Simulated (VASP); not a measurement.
Method: LDA (Ceperley-Alder, Perdew-Zunger), VASP's LDA PAW potentials (set 64) (plane waves; VASP 6.6.1).

A VASP calculation is set up with these files.

KPOINTS:
```
kpoints
0
G
4 4 4
0 0 0
```

File POSCAR:
```
C
1
    0.0000000000     5.3735483643     5.3735483643
    5.3735483643     0.0000000000     5.3735483643
    5.3735483643     5.3735483643     0.0000000000
C
54
Direct
  0.0000000000   0.0000000000   0.0000000000
  0.0000000000   0.0000000000   0.3333333333
  0.0000000000   0.0000000000   0.6666666667
  0.0000000000   0.3333333333   0.0000000000
  0.0000000000   0.3333333333   0.3333333333
  0.0000000000   0.3333333333   0.6666666667
  0.0000000000   0.6666666667   0.0000000000
  0.0000000000   0.6666666667   0.3333333333
  0.0000000000   0.6666666667   0.6666666667
  0.3333333333   0.0000000000   0.0000000000
  0.3333333333   0.0000000000   0.3333333333
  0.3333333333   0.0000000000   0.6666666667
  0.3333333333   0.3333333333   0.0000000000
  0.3333333333   0.3333333333   0.3333333333
  0.3333333333   0.3333333333   0.6666666667
  0.3333333333   0.6666666667   0.0000000000
  0.3333333333   0.6666666667   0.3333333333
  0.3333333333   0.6666666667   0.6666666667
  0.6666666667   0.0000000000   0.0000000000
  0.6666666667   0.0000000000   0.3333333333
  0.6666666667   0.0000000000   0.6666666667
  0.6666666667   0.3333333333   0.0000000000
  0.6666666667   0.3333333333   0.3333333333
  0.6666666667   0.3333333333   0.6666666667
  0.6666666667   0.6666666667   0.0000000000
  0.6666666667   0.6666666667   0.3333333333
  0.6666666667   0.6666666667   0.6666666667
  0.0833333333   0.0833333333   0.0833333333
  0.0833333333   0.0833333333   0.4166666667
  0.0833333333   0.0833333333   0.7500000000
  0.0833333333   0.4166666667   0.0833333333
  0.0833333333   0.4166666667   0.4166666667
  0.0833333333   0.4166666667   0.7500000000
  0.0833333333   0.7500000000   0.0833333333
  0.0833333333   0.7500000000   0.4166666667
  0.0833333333   0.7500000000   0.7500000000
  0.4166666667   0.0833333333   0.0833333333
  0.4166666667   0.0833333333   0.4166666667
  0.4166666667   0.0833333333   0.7500000000
  0.4166666667   0.4166666667   0.0833333333
  0.4166666667   0.4166666667   0.4166666667
  0.4166666667   0.4166666667   0.7500000000
  0.4166666667   0.7500000000   0.0833333333
  0.4166666667   0.7500000000   0.4166666667
  0.4166666667   0.7500000000   0.7500000000
  0.7500000000   0.0833333333   0.0833333333
  0.7500000000   0.0833333333   0.4166666667
  0.7500000000   0.0833333333   0.7500000000
  0.7500000000   0.4166666667   0.0833333333
  0.7500000000   0.4166666667   0.4166666667
  0.7500000000   0.4166666667   0.7500000000
  0.7500000000   0.7500000000   0.0833333333
  0.7500000000   0.7500000000   0.4166666667
  0.7500000000   0.7500000000   0.7500000000
```

**QPOINTS**
```
k-points along high-symmetry lines
13
Line-mode
Cartesian
  0.000000   0.000000   0.000000 ! GAMMA
  0.000000   0.279145   0.000000 ! X

  0.000000   0.279145   0.000000 ! X
  0.069786   0.279145   0.069786 ! U

  0.209359   0.209359   0.000000 ! K
  0.000000   0.000000   0.000000 ! GAMMA

  0.000000   0.000000   0.000000 ! GAMMA
  0.139573   0.139573   0.139573 ! L

  0.139573   0.139573   0.139573 ! L
  0.139573   0.279145   0.000000 ! W

  0.139573   0.279145   0.000000 ! W
  0.000000   0.279145   0.000000 ! X
```

INCAR:
```
ALGO  =  Normal
EDIFF  =  1E-7
ENCUT  =  520
IBRION  =  6
ISIF  =  2
ISMEAR  =  0
LASPH  =  .TRUE.
LCHARG  =  .FALSE.
LPHON_DISPERSION  =  .TRUE.
LREAL  =  .FALSE.
LWAVE  =  .FALSE.
NELM  =  100
NFREE  =  2
NSW  =  1
POTIM  =  0.015
PREC  =  Accurate
SIGMA  =  0.05
SYSTEM  =  C
```

POTCAR, in this order: C (LDA.64 set). Program: vasp_std.

Output

**OSZICAR**
```
       N       E                     dE             d eps       ncg     rms          rms(c)
DAV:   1     0.672367790199E+03    0.67237E+03   -0.11646E+05  2176   0.156E+03
DAV:   2    -0.510002102178E+03   -0.11824E+04   -0.11411E+04  2704   0.295E+02
DAV:   3    -0.565725786963E+03   -0.55724E+02   -0.55347E+02  2616   0.632E+01
DAV:   4    -0.566854564281E+03   -0.11288E+01   -0.11250E+01  2712   0.935E+00
DAV:   5    -0.566882644286E+03   -0.28080E-01   -0.28044E-01  2640   0.144E+00    0.291E+01
DAV:   6    -0.551418295491E+03    0.15464E+02   -0.11612E+01  2424   0.834E+00    0.169E+01
DAV:   7    -0.546011573243E+03    0.54067E+01   -0.13891E+01  2400   0.915E+00    0.350E+00
DAV:   8    -0.545999010869E+03    0.12562E-01   -0.33772E-01  2600   0.153E+00    0.152E-01
DAV:   9    -0.545998926316E+03    0.84553E-04   -0.70809E-03  2584   0.231E-01    0.658E-02
DAV:  10    -0.545999045914E+03   -0.11960E-03   -0.42776E-04  2576   0.531E-02    0.339E-02
DAV:  11    -0.545999007408E+03    0.38506E-04   -0.10901E-04  2528   0.259E-02    0.189E-03
DAV:  12    -0.545999007555E+03   -0.14652E-06   -0.25095E-06  2832   0.405E-03    0.157E-03
DAV:  13    -0.545999007529E+03    0.25166E-07   -0.21578E-08  1632   0.493E-04
   1 F= -.54599901E+03 E0= -.54599901E+03  d E =-.161022E-16
 Found     1 degrees of freedom:
       N       E                     dE             d eps       ncg     rms          rms(c)
DAV:   1    -0.545993839656E+03    0.51679E-02   -0.50971E-01  5200   0.216E+00    0.135E-01
DAV:   2    -0.545994333064E+03   -0.49341E-03   -0.78573E-03  6024   0.249E-01    0.859E-02
DAV:   3    -0.545994203451E+03    0.12961E-03   -0.43073E-04  5888   0.676E-02    0.335E-02
DAV:   4    -0.545994198254E+03    0.51967E-05   -0.10702E-04  5920   0.280E-02    0.149E-02
DAV:   5    -0.545994197364E+03    0.89048E-06   -0.73401E-06  5936   0.805E-03    0.500E-03
DAV:   6    -0.545994197116E+03    0.24767E-06   -0.19052E-06  6000   0.439E-03    0.182E-03
DAV:   7    -0.545994197127E+03   -0.10526E-07   -0.19553E-07  3992   0.121E-03
   2 F= -.54599420E+03 E0= -.54599420E+03  d E =-.250781E-15
       N       E                     dE             d eps       ncg     rms          rms(c)
DAV:   1    -0.545993582055E+03    0.61506E-03   -0.15465E+00  5104   0.356E+00    0.270E-01
DAV:   2    -0.545994683435E+03   -0.11014E-02   -0.23997E-02  6032   0.431E-01    0.166E-01
DAV:   3    -0.545994204902E+03    0.47853E-03   -0.19910E-03  5872   0.143E-01    0.518E-02
DAV:   4    -0.545994200434E+03    0.44672E-05   -0.42986E-04  5896   0.562E-02    0.300E-02
DAV:   5    -0.545994198017E+03    0.24176E-05   -0.39586E-05  5936   0.176E-02    0.891E-03
DAV:   6    -0.545994197133E+03    0.88417E-06   -0.65321E-06  5872   0.783E-03    0.407E-03
DAV:   7    -0.545994197138E+03   -0.51859E-08   -0.56687E-07  5840   0.198E-03
   3 F= -.54599420E+03 E0= -.54599420E+03  d E =-.617585E-15
```

File OUTCAR:
```
------------------------ aborting loop because EDIFF is reached ----------------------------------------
  FORCE on cell =-STRESS in cart. coord.  units (eV):
  Direction    XX          YY          ZZ          XY          YZ          ZX
  --------------------------------------------------------------------------------------
  Total      -33.0523423    -33.0466864    -33.0466864      0.0000000     -0.0315093      0.0000000
  in kB     -170.6472691   -170.6180678   -170.6180678      0.0000000     -0.1626807      0.0000000
  external PRESSURE =    -170.6278016 kB  Pullay stress =       0.0000000 kB
  volume of cell :      310.32
      direct lattice vectors                 reciprocal lattice vectors
     0.000000000  5.373548364  5.373548364    -0.093048386  0.093048386  0.093048386
     5.373548364  0.000000000  5.373548364     0.093048386 -0.093048386  0.093048386
     5.373548364  5.373548364  0.000000000     0.093048386  0.093048386 -0.093048386
 POSITION                                       TOTAL-FORCE (eV/Angst)
 -----------------------------------------------------------------------------------
     -0.01500      0.00000      0.00000         0.641730     -0.000000     -0.000000
      1.79118      1.79118      0.00000        -0.022602     -0.023904     -0.009567
      3.58237      3.58237      0.00000        -0.023033     -0.024458      0.009667
      1.79118      0.00000      1.79118        -0.022602     -0.009567     -0.023904
      3.58237      1.79118      1.79118        -0.000868     -0.000592     -0.000592
      5.37355      3.58237      1.79118         0.022505      0.009777     -0.009777
      3.58237      0.00000      3.58237        -0.023033      0.009667     -0.024458
      5.37355      1.79118      3.58237         0.022505     -0.009777      0.009777
      7.16473      3.58237      3.58237        -0.000855     -0.000588     -0.000588
      0.00000      1.79118      1.79118         0.022277      0.009435      0.009435
      1.79118      3.58237      1.79118        -0.000848     -0.000579      0.000579
      3.58237      5.37355      1.79118        -0.023033     -0.009667      0.024458
      1.79118      1.79118      3.58237        -0.000848      0.000579     -0.000579
      3.58237      3.58237      3.58237        -0.000868      0.000592      0.000592
      5.37355      5.37355      3.58237        -0.000964     -0.000006      0.000001
      3.58237      1.79118      5.37355        -0.023033      0.024458     -0.009667
      5.37355      3.58237      5.37355        -0.000964      0.000001     -0.000006
      7.16473      5.37355      5.37355        -0.001699     -0.000000     -0.000000
      0.00000      3.58237      3.58237         0.022277     -0.009435     -0.009435
      1.79118      5.37355      3.58237        -0.022602      0.009567      0.023904
      3.58237      7.16473      3.58237        -0.000877     -0.000589      0.000589
      1.79118      3.58237      5.37355        -0.022602      0.023904      0.009567
      3.58237      5.37355      5.37355        -0.001684     -0.000000     -0.000000
      5.37355      7.16473      5.37355        -0.000964     -0.000001      0.000006
      3.58237      3.58237      7.16473        -0.000877      0.000589     -0.000589
      5.37355      5.37355      7.16473        -0.000964      0.000006     -0.000001
      7.16473      7.16473      7.16473        -0.000855      0.000588      0.000588
      0.89559      0.89559      0.89559        -0.131616     -0.025891     -0.025891
      2.68677      2.68677      0.89559        -0.001997     -0.002310     -0.000006
      4.47796      4.47796      0.89559        -0.136029     -0.030054      0.030054
      2.68677      0.89559      2.68677        -0.001997     -0.000006     -0.002310
      4.47796      2.68677      2.68677        -0.009491     -0.000000     -0.000000
      6.26914      4.47796      2.68677         0.002494      0.000266      0.001416
      4.47796      0.89559      4.47796        -0.136029      0.030054     -0.030054
      6.26914      2.68677      4.47796         0.002494      0.001416      0.000266
      8.06032      4.47796      4.47796         0.000891      0.001414      0.001414
      0.89559      2.68677      2.68677        -0.009319      0.000000      0.000000
      2.68677      4.47796      2.68677        -0.001997      0.000006      0.002310
      4.47796      6.26914      2.68677         0.002554      0.000260     -0.001444
      2.68677      2.68677      4.47796        -0.001997      0.002310      0.000006
      4.47796      4.47796      4.47796         0.000701      0.000255      0.000255
      6.26914      6.26914      4.47796         0.000706      0.000259     -0.000259
      4.47796      2.68677      6.26914         0.002554     -0.001444      0.000260
      6.26914      4.47796      6.26914         0.000706     -0.000259      0.000259
      8.06032      6.26914      6.26914         0.000891     -0.001414     -0.001414
      0.89559      4.47796      4.47796        -0.131616      0.025891      0.025891
      2.68677      6.26914      4.47796         0.000967      0.001445     -0.001445
      4.47796      8.06032      4.47796         0.002554      0.001444     -0.000260
      2.68677      4.47796      6.26914         0.000967     -0.001445      0.001445
      4.47796      6.26914      6.26914         0.000701     -0.000255     -0.000255
      6.26914      8.06032      6.26914         0.002494     -0.001416     -0.000266
      4.47796      4.47796      8.06032         0.002554     -0.000260      0.001444
      6.26914      6.26914      8.06032         0.002494     -0.000266     -0.001416
      8.06032      8.06032      8.06032         0.000749     -0.000000     -0.000000
 -----------------------------------------------------------------------------------
    total drift:                               -0.000022     -0.000000     -0.000000
  FREE ENERGIE OF THE ION-ELECTRON SYSTEM (eV)
  ---------------------------------------------------
  free  energy   TOTEN  =      -545.9941971379 eV

  energy  without entropy=     -545.9941971379  energy(sigma->0) =     -545.99419714
```
(Selected blocks of OUTCAR.)

The cell is a 3×3×3 supercell of C (diamond), held stretched at 1.04 times its equilibrium volume, hence the negative pressure. The OUTCAR blocks belong to the last step, with one atom displaced by 0.015 Å.
